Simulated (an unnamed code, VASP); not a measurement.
# TiS2 in two plane-wave programs

One calculation is typed for both programs; each brings its own data sets. How far apart do they land? The cell is taken from a series of runs on this material, whose earlier steps may have relaxed, scaled, displaced or heated it; both programs get it as it stands.

Program: the unnamed code. Level of theory: plane waves, with VASP 6.6.1 beside it; LDA. Results are calculated unless marked as measured.

**1. Starting point**

The cell holds 3 atoms: 1 Ti and 2 S. Cell: a = 3.486 Å, b = 3.362 Å, c = 29.504 Å, α = 90.0°, β = 90.0°, γ = 121.2°. Vacuum lies along c.

Coordinates:

```
Ti S
1.0
     3.48610    0.00000    0.00000
    -1.74305    2.87529    0.00000
     0.00000    0.00000   29.50400
Ti S
1 2
Direct
  0.00000 0.00000 0.33894
  0.33665 0.67331 0.38569
  0.66335 0.32669 0.29218
```

**2. VASP: zone-centre phonons, LDA, pair 1**

Second derivatives magnify differences that forces hide, and they need a tight electronic threshold.

Lines of VASP's logs that name or quote its potential files are left out.

The input, INCAR:

```
SYSTEM = TiS2
PREC = Accurate
ENCUT = 500
EDIFF = 1E-08
NELM = 120
ISMEAR = 1
SIGMA = 0.2
LREAL = .FALSE.
ALGO = Normal
GGA = PW92
NBANDS = 18
LASPH = .TRUE.
LORBIT = 11
LWAVE = .FALSE.
LCHARG = .FALSE.
ISIF = 2
IBRION = 8
GGA_COMPAT = .FALSE.
NELMDL = -8
KPAR = 2
```

The input, POSCAR:

```
TiS2
1.0
    3.4861046551      0.0000000000      0.0000000000
   -1.7430523276      2.8752906586      0.0000000000
    0.0000000000      0.0000000000     29.5040000000
Ti S
1 2
Direct
    0.0000000000      0.0000000000      0.3389370933
    0.3366549192      0.6733098385      0.3856894823
    0.6633450808      0.3266901615      0.2921847043
```

The input, KPOINTS:

```
Automatic mesh
0
Gamma
15 15 1
0 0 0
```

The projector-augmented-wave data sets are Ti_sv and S (LDA family, release 64).

Command:

```console
$ mpirun -np 2 vasp_std
```

Numbers of over 12 decimals in the logs are rounded to 6 here.

The program printed:

```text
[banner, memory and clock lines left out]
running    2 mpi-ranks, on    1 nodes
 distrk:  each k-point on    1 cores,    2 groups
 distr:  one band on    1 cores,    1 groups

 POSCAR found type information on POSCAR TiS
 POSCAR found :  2 types and       3 ions
|                                                                             |
|               ----> ADVICE to this user running VASP <----                  |
|                                                                             |
|     You enforced a specific xc type in the INCAR file but a different       |
|     [... a line on the potential file left out ...]
|     I HOPE YOU KNOW WHAT YOU ARE DOING!                                     |
|                                                                             |

 LDA part: xc-table for (Slater(with rela. corr.)+PW92), standard interpolation
 POSCAR, INCAR and KPOINTS ok, starting setup
 FFT: planning ... GRIDC
 FFT: planning ... GRID_SOFT
 FFT: planning ... GRID
 WAVECAR not read
 entering main loop
       N       E                     dE             d eps       ncg     rms          rms(c)
DAV:   1     0.174900591034E+03    0.17490E+03   -0.10509E+04  2816   0.972E+02
DAV:   2     0.158471390086E+01   -0.17332E+03   -0.16870E+03  3072   0.244E+02
DAV:   3    -0.242822277675E+02   -0.25867E+02   -0.25689E+02  3912   0.875E+01
DAV:   4    -0.254071406876E+02   -0.11249E+01   -0.11230E+01  3218   0.181E+01
DAV:   5    -0.254889689154E+02   -0.81828E-01   -0.81813E-01  3590   0.380E+00
DAV:   6    -0.254897635814E+02   -0.79467E-03   -0.79461E-03  3328   0.480E-01
DAV:   7    -0.254897970123E+02   -0.33431E-04   -0.33431E-04  3548   0.778E-02
DAV:   8    -0.254897972828E+02   -0.27052E-06   -0.27002E-06  3348   0.853E-03    0.146E+01
DAV:   9    -0.227614870354E+02    0.27283E+01   -0.28402E+01  3070   0.465E+01    0.105E+01
DAV:  10    -0.221970819508E+02    0.56441E+00   -0.17033E+01  3050   0.323E+01    0.615E+00
DAV:  11    -0.218733390473E+02    0.32374E+00   -0.42021E+00  2530   0.171E+01    0.293E+00
DAV:  12    -0.217798469497E+02    0.93492E-01   -0.46188E-01  2624   0.570E+00    0.883E-01
DAV:  13    -0.217749514989E+02    0.48955E-02   -0.23634E-02  2962   0.116E+00    0.574E-01
DAV:  14    -0.217773127892E+02   -0.23613E-02   -0.10198E-02  2774   0.643E-01    0.498E-01
[...]
DAV:  25    -0.217739362745E+02   -0.94185E-05   -0.70981E-07  2690   0.479E-03    0.950E-04
DAV:  26    -0.217739393337E+02   -0.30592E-05   -0.11418E-07  3006   0.164E-03    0.712E-04
DAV:  27    -0.217739414858E+02   -0.21521E-05   -0.56163E-08  2548   0.901E-04    0.646E-04
DAV:  28    -0.217739420314E+02   -0.54558E-06   -0.68028E-09  2418   0.294E-04    0.257E-04
DAV:  29    -0.217739422140E+02   -0.18266E-06   -0.13243E-09  1856   0.314E-04    0.111E-04
DAV:  30    -0.217739423831E+02   -0.16909E-06   -0.19789E-09  1974   0.255E-04    0.894E-05
DAV:  31    -0.217739424057E+02   -0.22561E-07    0.67414E-14  1572   0.103E-04    0.819E-05
DAV:  32    -0.217739424154E+02   -0.97230E-08    0.10435E-10  1470   0.695E-05
   1 F= -.21773942E+02 E0= -.21775171E+02  d E =0.368484E-02
 Linear response reoptimize wavefunctions to high precision
DAV:   1    -0.217739424187E+02   -0.33324E-08    0.15867E-10  1800   0.513E-05
DAV:   2    -0.217739424187E+02    0.16371E-10    0.24158E-10  1532   0.217E-05
 Linear response DOF=           6
 Linear response progress:
  Degree of freedom:   1/  6
       N       E                     dE             d eps       ncg     rms          rms(c)
RMM:   1    -0.698950234157E+00   -0.69895E+00    0.14963E+01  2322   0.126E+02
RMM:   2    -0.675958943810E+00    0.22991E-01   -0.28661E-01  3929   0.449E+00    0.244E-01
RMM:   3    -0.673209499677E+00    0.27494E-02   -0.22793E-02  4620   0.985E-01    0.127E-01
RMM:   4    -0.673041822762E+00    0.16768E-03   -0.14225E-02  5341   0.486E-01    0.337E-02
[...]
RMM:  15    -0.662976199188E+00    0.68596E-06   -0.53151E-06  6107   0.208E-03    0.136E-05
RMM:  16    -0.662976807421E+00   -0.60823E-06   -0.48921E-06  5957   0.178E-03    0.798E-06
RMM:  17    -0.662976825916E+00   -0.18495E-07   -0.44109E-06  6246   0.155E-03    0.158E-05
RMM:  18    -0.662976930658E+00   -0.10474E-06   -0.42982E-06  5654   0.139E-03    0.147E-05
RMM:  19    -0.662976957544E+00   -0.26886E-07   -0.37561E-06  6067   0.124E-03    0.208E-05
RMM:  20    -0.662977040342E+00   -0.82798E-07   -0.29426E-06  6079   0.113E-03    0.348E-05
RMM:  21    -0.662977038050E+00    0.22918E-08   -0.29376E-06  5329   0.103E-03    0.361E-05
RMM:  22    -0.662977040056E+00   -0.20061E-08   -0.24908E-06  5789   0.942E-04    0.409E-05
RMM:  23    -0.662977057541E+00   -0.17484E-07   -0.23678E-06  5076   0.874E-04    0.389E-05
 first order change of Fermi-energy   0.84671E-02
 force on displaced ion       1 direction 2 :   0.000  -2.327  -1.204
 Linear response progress:
  Degree of freedom:   3/  6
       N       E                     dE             d eps       ncg     rms          rms(c)
RMM:   1    -0.830611942239E+00   -0.83061E+00    0.17968E+01  2309   0.129E+02
RMM:   2    -0.807449228309E+00    0.23163E-01   -0.27136E-01  3862   0.425E+00    0.262E-01
RMM:   3    -0.802830006785E+00    0.46192E-02   -0.26466E-02  4642   0.104E+00    0.146E-01
[...]
RMM:  25    -0.804397507058E+00   -0.22788E-07   -0.20147E-06  5528   0.115E-03    0.951E-04
RMM:  26    -0.804397432866E+00    0.74192E-07   -0.28372E-06  5503   0.104E-03    0.101E-03
RMM:  27    -0.804397571742E+00   -0.13888E-06   -0.29661E-06  5525   0.941E-04    0.109E-03
RMM:  28    -0.804397603205E+00   -0.31463E-07   -0.24415E-06  6261   0.870E-04    0.122E-03
RMM:  29    -0.804397541225E+00    0.61980E-07   -0.19210E-06  6254   0.788E-04    0.118E-03
 first order change of Fermi-energy   0.43549E-03
 force on displaced ion       1 direction 3 :   0.000  -1.204 -13.532
 Linear response progress:
  Degree of freedom:   4/  6
       N       E                     dE             d eps       ncg     rms          rms(c)
RMM:   1    -0.116084605236E+00   -0.11608E+00   -0.17566E-01 10076   0.199E+00
RMM:   2    -0.982917042153E-01    0.17793E-01   -0.11876E-02  8015   0.653E-01    0.117E-01
RMM:   3    -0.988700284635E-01   -0.57832E-03   -0.13634E-03  8678   0.213E-01    0.531E-02
RMM:   4    -0.993032271479E-01   -0.43320E-03   -0.57300E-04  9721   0.102E-01    0.208E-02
RMM:   5    -0.994675105931E-01   -0.16428E-03   -0.11935E-04 10354   0.470E-02    0.101E-02
RMM:   6    -0.994414544056E-01    0.26056E-04   -0.26866E-05  9644   0.231E-02    0.654E-03
RMM:   7    -0.994422867857E-01   -0.83238E-06   -0.17265E-05  9799   0.124E-02    0.219E-03
RMM:   8    -0.994524420775E-01   -0.10155E-04   -0.57365E-06 10850   0.596E-03    0.115E-03
RMM:   9    -0.994534543717E-01   -0.10123E-05    0.59672E-06 10777   0.300E-03    0.452E-04
RMM:  10    -0.994536785451E-01   -0.22417E-06   -0.36289E-06 10904   0.161E-03    0.105E-04
RMM:  11    -0.994530481729E-01    0.63037E-06    0.40400E-07 10969   0.910E-04    0.641E-05
RMM:  12    -0.994531046766E-01   -0.56504E-07   -0.28142E-06 11007   0.519E-04    0.535E-05
RMM:  13    -0.994529151886E-01    0.18949E-06    0.18306E-07 11106   0.311E-04    0.199E-05
RMM:  14    -0.994529964606E-01   -0.81272E-07   -0.10269E-06 11061   0.193E-04    0.106E-05
RMM:  15    -0.994530339262E-01   -0.37466E-07    0.10656E-07 11147   0.129E-04    0.646E-06
RMM:  16    -0.994530505023E-01   -0.16576E-07   -0.28889E-07 11141   0.919E-05    0.252E-06
RMM:  17    -0.994530580274E-01   -0.75251E-08    0.14882E-08 11043   0.708E-05    0.112E-06
 first order change of Fermi-energy  -0.18429E-02
 force on displaced ion       2 direction 1 :  -3.954   0.007   0.002
 Linear response progress:
  Degree of freedom:   5/  6
       N       E                     dE             d eps       ncg     rms          rms(c)
RMM:   1    -0.114456309349E+00   -0.11446E+00   -0.17599E-01  5699   0.200E+00
RMM:   2    -0.968607540604E-01    0.17596E-01   -0.11879E-02  4566   0.650E-01    0.115E-01
RMM:   3    -0.974402606492E-01   -0.57951E-03   -0.13500E-03  4856   0.211E-01    0.546E-02
RMM:   4    -0.978687381274E-01   -0.42848E-03   -0.55618E-04  5114   0.111E-01    0.304E-02
RMM:   5    -0.979678457742E-01   -0.99108E-04   -0.12395E-04  5075   0.667E-02    0.185E-02
RMM:   6    -0.980331763422E-01   -0.65331E-04   -0.37317E-05  5481   0.349E-02    0.671E-03
RMM:   7    -0.980106470520E-01    0.22529E-04   -0.12396E-05  5895   0.164E-02    0.257E-03
RMM:   8    -0.980161018647E-01   -0.54548E-05   -0.24987E-05  6118   0.709E-03    0.102E-03
RMM:   9    -0.980214599436E-01   -0.53581E-05    0.43008E-06  6142   0.345E-03    0.576E-04
RMM:  10    -0.980224695756E-01   -0.10096E-05   -0.39434E-06  6136   0.186E-03    0.189E-04
RMM:  11    -0.980220466080E-01    0.42297E-06    0.20703E-06  6254   0.104E-03    0.868E-05
RMM:  12    -0.980219544609E-01    0.92147E-07   -0.43388E-06  6260   0.592E-04    0.610E-05
RMM:  13    -0.980218170359E-01    0.13743E-06    0.90614E-08  6186   0.342E-04    0.227E-05
RMM:  14    -0.980218407388E-01   -0.23703E-07   -0.14264E-06  6195   0.212E-04    0.908E-06
RMM:  15    -0.980218576869E-01   -0.16948E-07   -0.21994E-07  6238   0.136E-04    0.894E-06
RMM:  16    -0.980219281335E-01   -0.70447E-07   -0.35482E-07  5977   0.996E-05    0.741E-06
RMM:  17    -0.980219069271E-01    0.21206E-07   -0.55268E-09  6195   0.737E-05    0.279E-06
RMM:  18    -0.980218998227E-01    0.71044E-08   -0.22963E-07  6202   0.589E-05    0.143E-06
RMM:  19    -0.980218968063E-01    0.30164E-08    0.14275E-07  6197   0.500E-05    0.130E-06
RMM:  20    -0.980218953162E-01    0.14901E-08   -0.42753E-08  5998   0.455E-05    0.503E-07
 first order change of Fermi-energy  -0.17922E+00
 force on displaced ion       2 direction 2 :   0.000  -4.242  -0.560
 Linear response progress:
  Degree of freedom:   6/  6
       N       E                     dE             d eps       ncg     rms          rms(c)
RMM:   1    -0.166714679733E+00   -0.16671E+00   -0.17092E-01  5713   0.204E+00
RMM:   2    -0.147843537713E+00    0.18871E-01   -0.12756E-02  4666   0.636E-01    0.176E-01
RMM:   3    -0.148198696001E+00   -0.35516E-03   -0.13727E-03  4392   0.267E-01    0.132E-01
RMM:   4    -0.148238824198E+00   -0.40128E-04   -0.66607E-04  4579   0.202E-01    0.669E-02
RMM:   5    -0.148343538811E+00   -0.10471E-03   -0.26095E-04  4757   0.101E-01    0.295E-02
RMM:   6    -0.148383312833E+00   -0.39774E-04   -0.10317E-04  5397   0.538E-02    0.166E-02
RMM:   7    -0.148350166260E+00    0.33147E-04   -0.24281E-05  5756   0.265E-02    0.911E-03
RMM:   8    -0.148338681006E+00    0.11485E-04   -0.12400E-05  5320   0.139E-02    0.331E-03
RMM:   9    -0.148349207004E+00   -0.10526E-04   -0.10454E-05  5889   0.701E-03    0.184E-03
RMM:  10    -0.148345106563E+00    0.41004E-05    0.61414E-06  5757   0.382E-03    0.458E-04
RMM:  11    -0.148344037043E+00    0.10695E-05   -0.73800E-06  5986   0.193E-03    0.292E-04
RMM:  12    -0.148342810043E+00    0.12270E-05    0.54020E-08  5908   0.952E-04    0.826E-05
RMM:  13    -0.148342249824E+00    0.56022E-06   -0.29588E-06  5422   0.724E-04    0.219E-04
RMM:  14    -0.148342002188E+00    0.24764E-06   -0.73735E-07  5774   0.462E-04    0.690E-05
RMM:  15    -0.148341711194E+00    0.29099E-06   -0.51107E-07  5586   0.301E-04    0.598E-05
RMM:  16    -0.148341560972E+00    0.15022E-06    0.72017E-08  5784   0.214E-04    0.215E-05
RMM:  17    -0.148341537676E+00    0.23296E-07   -0.67164E-08  6077   0.127E-04    0.296E-05
RMM:  18    -0.148341520048E+00    0.17628E-07   -0.55642E-08  5780   0.948E-05    0.110E-05
RMM:  19    -0.148341519580E+00    0.46736E-09   -0.35599E-08  5260   0.939E-05    0.463E-06
 first order change of Fermi-energy  -0.81544E+00
 force on displaced ion       2 direction 3 :   0.000  -0.540  -9.611
 Linear response finished
```

OUTCAR, selected parts (step 2):

```text
ion  position               nearest neighbor table
   1  0.000  0.000  0.339-   3 2.38   2 2.38   3 2.41   2 2.41   3 2.41   2 2.41
   2  0.337  0.673  0.386-   1 2.38   1 2.41   1 2.41
   3  0.663  0.327  0.292-   1 2.38   1 2.41   1 2.41

  LATTYP: Found a base centered orthorhombic cell.
 ALAT       =     3.4861046551
 B/A-ratio  =     1.6495721977
 C/A-ratio  =     8.4633144782

 Subroutine GETGRP returns: Found  4 space group operations
 (whereof  2 operations were pure point group operations)

The static configuration has the point symmetry C_1h.
 The point group associated with its full space group is C_2h.

 Found     64 irreducible k-points:

   k-points           NKPTS =     64   k-points in BZ     NKDIM =     64   number of bands    NBANDS=     18

   dimension x,y,z NGX =    28 NGY =   28 NGZ =  216
   dimension x,y,z NGXF=    56 NGYF=   56 NGZF=  432

   ENCUT  =  500.0 eV  36.75 Ry    6.06 a.u.   6.36  6.13 53.79*2*pi/ulx,y,z

   NELECT =      24.0000    total number of electrons

 k-points in reciprocal lattice and weights: Automatic mesh
   0.00000000  0.00000000  0.00000000       0.004
   0.06666667 -0.00000000  0.00000000       0.018
   0.13333333  0.00000000  0.00000000       0.018
   0.20000000 -0.00000000  0.00000000       0.018
   0.26666667  0.00000000  0.00000000       0.018
   0.33333333  0.00000000  0.00000000       0.018
   0.40000000 -0.00000000  0.00000000       0.018
   0.46666667  0.00000000  0.00000000       0.018
   0.00000000  0.06666667  0.00000000       0.009
[...]
0.00000000  0.46666667  0.00000000       0.009
   0.06666667  0.46666667  0.00000000       0.009

 average (electrostatic) potential at core
       1 -85.4090       2 -95.3347       3 -95.3347

  Total       -2.3249318     -0.4743225     -0.0118710      0.0000000      0.0013795     -0.0000000
  in kB      -12.5955672     -2.5696931     -0.0643124      0.0000000      0.0074737     -0.0000000
  external PRESSURE =      -5.0765242 kB  Pullay stress =       0.0000000 kB

  energy-cutoff  :      500.00
  volume of cell :      295.74
      direct lattice vectors                 reciprocal lattice vectors
     3.486104655  0.000000000  0.000000000     0.286853121  0.173895463  0.000000000
    -1.743052328  2.875290659  0.000000000     0.000000000  0.347790926  0.000000000
     0.000000000  0.000000000 29.504000000     0.000000000  0.000000000  0.033893709

 POSITION                                       TOTAL-FORCE (eV/Angst)
 -----------------------------------------------------------------------------------
      0.00000      0.00000     10.00000         0.000000      0.000000      0.000000
     -0.00000      1.93596     11.37938        -0.000000      0.000502      0.005196
      1.74305      0.93933      8.62062         0.000000     -0.000502     -0.005196
 -----------------------------------------------------------------------------------
    total drift:                               -0.000000      0.000000      0.000019

 Eigenvectors and eigenvalues of the dynamical matrix
 ----------------------------------------------------

   1 f  =   11.040537 THz    69.369741 2PiTHz  368.272681 cm-1    45.659973 meV
             X         Y         Z           dx          dy          dz
      0.000000  0.000000 10.000000     0.000000   -0.080020   -0.752065
     -0.000000  1.935961 11.379382    -0.000000    0.049411    0.459953
      1.743052  0.939329  8.620618    -0.000000    0.049411    0.459953

   2 f  =    9.756278 THz    61.300500 2PiTHz  325.434393 cm-1    40.348704 meV
             X         Y         Z           dx          dy          dz
      0.000000  0.000000 10.000000     0.000000   -0.000000   -0.000000
     -0.000000  1.935961 11.379382    -0.000000    0.066573    0.703966
      1.743052  0.939329  8.620618     0.000000   -0.066573   -0.703966

   3 f  =    7.444879 THz    46.777556 2PiTHz  248.334443 cm-1    30.789533 meV
             X         Y         Z           dx          dy          dz
      0.000000  0.000000 10.000000    -0.000000    0.000000    0.000000
     -0.000000  1.935961 11.379382    -0.000000    0.703966   -0.066573
      1.743052  0.939329  8.620618     0.000000   -0.703966    0.066573

   4 f  =    7.224936 THz    45.395610 2PiTHz  240.997912 cm-1    29.879919 meV
             X         Y         Z           dx          dy          dz
      0.000000  0.000000 10.000000     0.000000    0.000000   -0.000000
     -0.000000  1.935961 11.379382    -0.707107   -0.000000    0.000000
      1.743052  0.939329  8.620618     0.707107    0.000000   -0.000000

   5 f  =    4.427662 THz    27.819824 2PiTHz  147.690922 cm-1    18.311332 meV
             X         Y         Z           dx          dy          dz
      0.000000  0.000000 10.000000    -0.000000    0.752443   -0.080799
     -0.000000  1.935961 11.379382     0.000000   -0.459643    0.048773
      1.743052  0.939329  8.620618     0.000000   -0.459643    0.048773

   6 f  =    4.378694 THz    27.512143 2PiTHz  146.057497 cm-1    18.108814 meV
             X         Y         Z           dx          dy          dz
      0.000000  0.000000 10.000000    -0.760608   -0.000000    0.000000
     -0.000000  1.935961 11.379382     0.459061    0.000000   -0.000000
      1.743052  0.939329  8.620618     0.459061    0.000000   -0.000000

   7 f/i=    0.002319 THz     0.014572 2PiTHz    0.077362 cm-1     0.009592 meV
             X         Y         Z           dx          dy          dz
      0.000000  0.000000 10.000000     0.000000   -0.459207    0.464933
     -0.000000  1.935961 11.379382     0.000000   -0.376344    0.380589
      1.743052  0.939329  8.620618     0.000000   -0.376344    0.380589

   8 f/i=    0.008361 THz     0.052532 2PiTHz    0.278881 cm-1     0.034577 meV
             X         Y         Z           dx          dy          dz
      0.000000  0.000000 10.000000     0.000000   -0.465355   -0.460117
     -0.000000  1.935961 11.379382     0.000000   -0.380331   -0.375789
      1.743052  0.939329  8.620618     0.000000   -0.380331   -0.375789

   9 f/i=    0.026486 THz     0.166418 2PiTHz    0.883484 cm-1     0.109538 meV
             X         Y         Z           dx          dy          dz
      0.000000  0.000000 10.000000     0.649211    0.000000    0.000000
     -0.000000  1.935961 11.379382     0.537831    0.000000    0.000000
      1.743052  0.939329  8.620618     0.537831    0.000000    0.000000

 ELASTIC MODULI CONTR FROM IONIC RELAXATION (kBar)
 Direction    XX          YY          ZZ          XY          YZ          ZX
 --------------------------------------------------------------------------------
 XX         -82.6960    -61.2706   -135.5924      0.0000     36.6889     -0.0000
 YY         -61.2706    -93.8674   -140.2233      0.0000    -58.5441      0.0000
 ZZ        -135.5924   -140.2233   -254.9401      0.0000    -10.1654      0.0000
 XY           0.0000      0.0000      0.0000    -10.2625      0.0000     35.6682
 YZ          36.6889    -58.5441    -10.1654      0.0000   -167.8974      0.0000
 ZX          -0.0000      0.0000      0.0000     35.6682      0.0000   -123.9683
 --------------------------------------------------------------------------------
```

(Continued in part 2 of 2.)

[Lines on the potential files, build, host, timing and source positions are cut from VASP's logs without a mark.]

[Logs are printed without paths, hosts, clocks, repeated set-up lines and the standing remarks that a program may print on its own settings, such as how far it seeks lower states.]

[Hosts, paths, dates, database ids (printed as entryN), source tags and the programs' standing remarks are cut or masked in the printed files.]

[VASP runs that did not converge can be left out without a line of their own.]
